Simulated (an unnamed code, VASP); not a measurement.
**Cross-check of In2O between VASP and the unnamed code**

One calculation is typed for both programs; each brings its own data sets. How far apart do they land? The cell is generated by rule, not measured, and may not be a known phase. The cell is taken from a series of runs on this material, whose earlier steps may have relaxed, scaled, displaced or heated it; both programs get it as it stands.

Method: plane waves, with VASP 6.6.1 beside it; PBE with D4, in the unnamed code.

The structure was built from a prototype and need not be the compound's stable phase.

## 1. The starting structure

The structure is orthorhombic, space group Pmmn (No. 59). Conventional cell: a = 3.180 Å, b = 5.916 Å, c = 6.501 Å, α = 90.00°, β = 90.00°, γ = 90.00°. Nearest to In lie 3 O at 2.33 to 2.55 Å. O has 6 In at 2.33 to 2.55 Å nearest. Farther neighbours and most contacts between anions are not listed.

## 2. The unnamed code: zone-centre phonons, PBE with D4

The unnamed code runs on its default PAW (the set named soft_2) files.

Second derivatives magnify differences that forces hide, and they need a tight electronic threshold.

input.yaml reads:

```yaml
crystal:
  lattice:
    - [3.1797531748, 0.0, 0.0]
    - [0.0, 5.9158083281, 0.0]
    - [0.0, 0.0, 6.5014664868]
  atoms:
    - { symbol: In, position: [0.5, 0.7536538143, 0.7573369101] }
    - { symbol: In, position: [0.0, 0.2536538143, 0.2426630899] }
    - { symbol: In, position: [0.5, 0.2463461857, 0.7573369101] }
    - { symbol: In, position: [0.0, 0.7463461857, 0.2426630899] }
    - { symbol: O, position: [0.0, 0.0, 0.9678949114] }
    - { symbol: O, position: [0.5, 0.5, 0.0321050886] }
kpoints:
  mp_grid: { grid: [12, 6, 6] }
hamiltonian:
  xc: pbe
  dispersion: d4
scf:
  occupations: { method: methfessel_paxton, width: 0.2 }
output:
  eigenvalues: true
phonons:
  method: dfpt
```

On the command line:

```bash
dft run input.yaml --threads 8 --pin off --max-ram 14336MiB --backend cpu --events-out ev --progress --plain --runs-dir out
```

Numbers of over 12 decimals in the logs are rounded to 6 here.

Output:

```text
zone centre: on kpoints.mp_grid the ground state, and the responses unless they are solved on pairs of k-points, stand on 140 of the mesh's 432 k-points, reduced under 2 symmetry operations, with k and −k counted as one. Each operation leaves every solved displacement unchanged or reverses it
Engine: dft, x86_64-unknown-linux-gnu
Pseudopotentials: kind: paw
Pseudopotential: In, paw, valence charge 13, recommended cutoff 420 eV (normal), In.paw
Pseudopotential: O, paw, valence charge 6, recommended cutoff 420 eV (normal), O.paw
Functional definition: PBE
  parameter kappa = 0.804
  parameter beta = 0.066725
  exchange = pbe_x(kappa = kappa, mu = beta*pi^2/3)
  correlation = pbe_c(beta = beta)
Crystal: 6 atoms, lattice volume = 122.298 Å³
Basis set: ecut = 420 eV, 2401 PW (Γ), exchange–correlation on 48×80×90 points (8 copies of the dense FFT grid, shifted against one another)
Bands: 39, of which v1, the nominal top of the filled ones, is band 32 counted from 1 (31 counted from 0)
Symmetry: 8 space group operations
k-points: 140 of 432 (irreducible under 2 space group operations, time reversal used)
Non-local potential: In, projectors of the file, l = 0: 2, l = 1: 2, l = 2: 2, l = 3: 2
Non-local potential: O, projectors of the file, l = 0: 2, l = 1: 2, l = 2: 1
PAW form: soft (Blöchl's): semilocal exchange-correlation on the pseudo side does not see the compensation charge
PAW one-centre angular grid: In, 590 points (default); XC on 64 Gauss nodes
PAW one-centre angular grid: O, 110 points (default); XC on 64 Gauss nodes
Initial density: superposition of atomic densities (neutral atoms: chi_scale 0, normalization atom), corrected by the library's trained network
Initial wavefunctions: pseudopotential atomic-orbital guess
Functional: x = pbe(κ = 0.804, μ = 0.219515), c = pbe(β = 0.066725)
SCF iter   1: F=—  HF=-23526.261803 eV  |F-HF|=—  |Δ(HF+E_count)|=         —  Δρ=3.80e-3  dr2=2.00e-2  ethr=1.77e-3  ⟨swp⟩=5.9  Hψ=20909  notcnv=0
preconditioner: auto → Kerker (q_TF=auto, 2.449 Å⁻¹)  [metal: Δε(μ)=0.015 eV  Ē_g=14.704 eV  σ=0.200 eV  W_gap=0.06  n_scr=38 (ndim 8)  ℏωp=26.9 eV  f_vac=0.000  D(μ)=0.91/eV (n_scr^D=4)]
SCF iter   2: F=—  HF=-23526.259628 eV  |F-HF|=—  |Δ(HF+E_count)|=   2.18e-3  S|Δr|=    0.00e0  Δρ=2.07e-3  dr2=8.62e-3  ethr=3.13e-5  ⟨swp⟩=1.1  Hψ=6595  notcnv=0
SCF iter   3: F=—  HF=-23526.257894 eV  |F-HF|=—  |Δ(HF+E_count)|=   1.73e-3  S|Δr|=    0.00e0  Δρ=5.36e-4  dr2=1.20e-3  ethr=1.35e-5  ⟨swp⟩=2.2  Hψ=6985  notcnv=0
SCF iter   4: F=—  HF=-23526.257703 eV  |F-HF|=—  |Δ(HF+E_count)|=   1.91e-4  S|Δr|=    0.00e0  Δρ=1.75e-4  dr2=9.58e-5  ethr=1.87e-6  ⟨swp⟩=2.2  Hψ=6878  notcnv=0
SCF iter   5: F=—  HF=-23526.257708 eV  |F-HF|=—  |Δ(HF+E_count)|=   5.62e-6  S|Δr|=    0.00e0  Δρ=7.14e-5  dr2=1.96e-5  ethr=1.50e-7  ⟨swp⟩=2.7  Hψ=8705  notcnv=0
SCF iter   6: F=—  HF=-23526.257704 eV  |F-HF|=—  |Δ(HF+E_count)|=   3.83e-6  S|Δr|=    0.00e0  Δρ=2.36e-5  dr2=2.31e-6  ethr=3.07e-8  ⟨swp⟩=2.1  Hψ=6326  notcnv=0
SCF iter   7: F=—  HF=-23526.257706 eV  |F-HF|=—  |Δ(HF+E_count)|=   1.59e-6  S|Δr|=    0.00e0  Δρ=8.97e-6  dr2=1.70e-7  ethr=3.61e-9  ⟨swp⟩=2.1  Hψ=7002  notcnv=0
SCF iter   8: F=—  HF=-23526.257706 eV  |F-HF|=—  |Δ(HF+E_count)|=   4.62e-8  S|Δr|=    0.00e0  Δρ=1.97e-6  dr2=7.27e-9  ethr=2.65e-10  ⟨swp⟩=2.6  Hψ=9400  notcnv=0
SCF iter   9: F=—  HF=-23526.257706 eV  |F-HF|=—  |Δ(HF+E_count)|=   1.18e-9  S|Δr|=    0.00e0  Δρ=6.29e-7  dr2=6.41e-10  ethr=1.14e-11  ⟨swp⟩=2.8  Hψ=9921  notcnv=0
SCF iter  10: F=—  HF=-23526.257706 eV  |F-HF|=—  |Δ(HF+E_count)|=  1.89e-10  S|Δr|=    0.00e0  Δρ=2.24e-7  dr2=8.81e-11  ethr=1.00e-12  ⟨swp⟩=2.0  Hψ=9166  notcnv=0
SCF iter  11: F=—  HF=-23526.257706 eV  |F-HF|=—  |Δ(HF+E_count)|=  2.91e-11  S|Δr|=    0.00e0  Δρ=9.53e-8  dr2=1.32e-11  ethr=1.00e-12  ⟨swp⟩=1.0  Hψ=5238  notcnv=0
SCF iter  12: F=-23526.257706 eV  HF=-23526.257706 eV  |F-HF|=3.64e-12  |Δ(HF+E_count)|=  3.64e-12  S|Δr|=    0.00e0  Δρ=2.30e-8  dr2=7.74e-13  ethr=1.00e-12  ⟨swp⟩=9.8  Hψ=24871  notcnv=0
SCF 1 converged in 12 iterations: F = -23526.257706 eV  dr2 = 7.74e-13
  greatest PAW one-centre occupation: 0.984 electrons in one spin orbital (limit 2), on the In atom at site 2 (counted from 0), in its partial waves of l = 2
DFPT response loops at Γ: preconditioner auto → Kerker (q_TF=auto, 2.449 Å⁻¹) (partly filled bands, converged f_vac=0.000); β = 1.00, the filter's whole step (`scf.mixing.beta` (0.50) is not read by the response loops under this deck's `scf.mixing.preconditioner`; to damp them name `kerker` or `kerker_dos`, under which they read `scf.mixing.beta`, and type it under 1.00, their step now; both keys bind the ground state too); Broyden in place of MSR1
SCF converged after 12 iterations
Stability not checked: this state was not tested for a lower state beside it, because cold or Methfessel-Paxton smearing, or corrected tetrahedra, fill the levels in a way that the test cannot read (fill_not_monotonic; see scf.lower_state_search)
Free energy (F): -23526.257706 eV
Harris-Foulkes:  -23526.257706 eV  (|F-HF|=3.64e-12)
Internal energy: -23526.258477 eV  (E = F + TS)
E sigma→0 (E₀):  -23526.257899 eV
Entropy (-TS):   0.000771 eV (0.129 meV/atom)
Fermi energy:    9.370957 eV
Step filling:    the computed levels leave a gap of 0.0093 eV = 0.0 smearing widths at the electron count; against every level under it full and every level over it empty, smearing changes F+E_penalty+E_count by +0.141 meV and its σ→0 estimate by -0.052 meV
--- Per-component energies (eV) ---
  E_band       = -126.765473
  E_kinetic    = 1312.892620
  E_local      = -5456.835134  (includes V_loc(G=0)·N_el)
  E_nonlocal   = 1563.300237
  E_hartree    = 2154.736418
  E_xc         = -1010.679062
  E_vxc        = -587.067579  (∫ρ·V_xc dr)
  E_paw        = -16925.416716  (= ΣΔE_a)
  E_vpaw       = -1268.533233  (= ΣTr[D̂ρ^β])
  E_aug_tail   = 0.004763  (compensation charges beyond the density's cutoff)
  E_ewald      = -5162.565875
  E_disp       = -1.695729  (pairwise vdW)
  E_smearing   = 0.000771  (= −TS)
  E_closure    = 0.000000  (closes the sum)
  Σ components = -23526.257706   (vs F -23526.257706, Δ=0.00e0)
--- Band table (eV; the first three rows and the last of 140) ---
  k-point 0: bands = [... 28 lower, 7.0561, 7.2819, 7.7679, 7.8457, 8.2867, 9.1280, 11.5889, 14.1060, ... 3 higher]
  k-point 1: bands = [... 28 lower, 6.8370, 7.0559, 7.4990, 8.0894, 8.5068, 9.9572, 11.2719, 14.0252, ... 3 higher]
  k-point 2: bands = [... 28 lower, 6.6159, 6.6485, 7.0553, 8.6414, 9.4341, 10.4282, 11.2767, 13.7713, ... 3 higher]
  k-point 139: bands = [... 28 lower, 7.4588, 7.4588, 8.2684, 8.2684, 9.5334, 9.5334, 10.7085, 10.7085, ... 3 higher]
--- Phonons (Γ-DFPT): 6 representative perturbations + reference, on 140 of 432 k-points (Σ response iterations 18) ---
  k mesh reduced under 2 symmetry operations, with k and −k counted as one. Each operation leaves every solved displacement unchanged or reverses it
  ASR residual: 9.486e-5 → 0.000e0 eV/Å²; symmetrization residual: 4.808e-6 eV/Å²
  pairwise dispersion correction: d4 (s6 = 1.0, s8 = 0.95948085, s9 = 1.0, a1 = 0.38574991, a2_bohr = 4.80688534), with the weights of each atom's references fixed at the reference crystal's, and the forces and stress that the weights' published response gives there kept as a pressure on the atom's counted neighbours (hamiltonian.dispersion)
  ASR residual per site (eV/Å²): 9.00e-5 9.00e-5 9.00e-5 9.00e-5 9.49e-5 9.49e-5
  Γ frequencies (cm⁻¹): -101.22 -42.31 -36.67 -7.05 0.00 0.00 0.00 36.62 84.62 97.06 114.02 144.36 153.61 154.74 160.80 211.74 238.87 284.38
  non-analytic LO–TO correction: not included (Born effective charges unavailable; polar crystals: no LO–TO splitting at Γ)
```

The job ended after 49 s (8 threads of Intel Xeon Platinum 8488C (Sapphire Rapids), shared host; peak memory 2.6 GiB).

(Part 1 of 2 ends here.)

[Lines on the potential files, build, host, timing and source positions are cut from VASP's logs without a mark.]

[Logs are printed without paths, hosts, clocks, repeated set-up lines and the standing remarks that a program may print on its own settings, such as how far it seeks lower states.]

[Hosts, paths, dates, database ids (printed as entryN), source tags and the programs' standing remarks are cut or masked in the printed files.]

[VASP runs that did not converge can be left out without a line of their own.]
